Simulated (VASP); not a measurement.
Data:

```xyz
3
Lattice="1.4942 -2.5881 0.0000 1.4942 2.5881 0.0000 0.0000 0.0000 3.2706" Properties=species:S:1:pos:R:3 pbc="T T T"
Al     0.0000     0.0000     3.2706
B      1.4942     0.8627     1.6353
B      1.4942    -0.8627     1.6353
```

Computed with r2SCAN meta-GGA, VASP's PBE PAW potentials (set 64) (plane waves; VASP). Numerical set-up: 600 eV cut-off, 12×12×10 Γ-centred mesh, first-order Methfessel-Paxton smearing of 0.10 eV, potentials Al B.

Each row applies one change to this cell, which was relaxed at other settings and keeps the small stress of the first row; at a fixed cut-off the stress holds a Pulay part, so it need not integrate to ΔE exactly. Stress is in GPa, positive when the cell is compressed.

```tsv
change	ΔE (meV/atom)	σxx	σyy	σzz	largest shear component, with its sign (GPa)	largest force (eV/Å)
none	0.0	1.36	1.36	-1.72	0.00	0.000
biaxial strain of -1.5 % in the yz plane	(withheld)	(withheld)	(withheld)	(withheld)	(withheld)	(withheld)
biaxial strain of -0.5 % in the xy plane	1.6	4.88	4.88	-1.61	0.00	0.000
uniaxial strain of -2.0 % along x	8.1	14.32	3.41	-1.41	0.00	0.095
atom 1 (Al) moved by -0.050 Å along y	1.7	1.41	1.56	-1.51	0.00	0.202
biaxial strain of +1.0 % in the xy plane	(withheld)	(withheld)	(withheld)	-1.06	(withheld)	(withheld)
```

Q: What belongs in the gaps?

A: 
- biaxial strain of +1.0 % in the xy plane, ΔE (meV/atom): 2.1
- biaxial strain of +1.0 % in the xy plane, σxx: -5.56
- biaxial strain of +1.0 % in the xy plane, σyy: -5.56
- biaxial strain of +1.0 % in the xy plane, largest shear component, with its sign (GPa): 0.00
- biaxial strain of +1.0 % in the xy plane, largest force (eV/Å): 0.000
- biaxial strain of -1.5 % in the yz plane, ΔE (meV/atom): 6.2
- biaxial strain of -1.5 % in the yz plane, σxx: 2.58
- biaxial strain of -1.5 % in the yz plane, σyy: 11.02
- biaxial strain of -1.5 % in the yz plane, σzz: 5.39
- biaxial strain of -1.5 % in the yz plane, largest shear component, with its sign (GPa): 0.00
- biaxial strain of -1.5 % in the yz plane, largest force (eV/Å): 0.072

Failed runs are left out, and for metals the shear rows, which the mesh's noise covers. Stress changes of about 1 GPa across the strained directions are not resolved at this mesh either: σzz rises both when the xy plane is compressed and when it is stretched, so it gives no elastic coupling between plane and axis.

The compound is AlB2 in the AlB2 type structure. The electron count is odd and the run is not spin-polarised, which forces a metal.
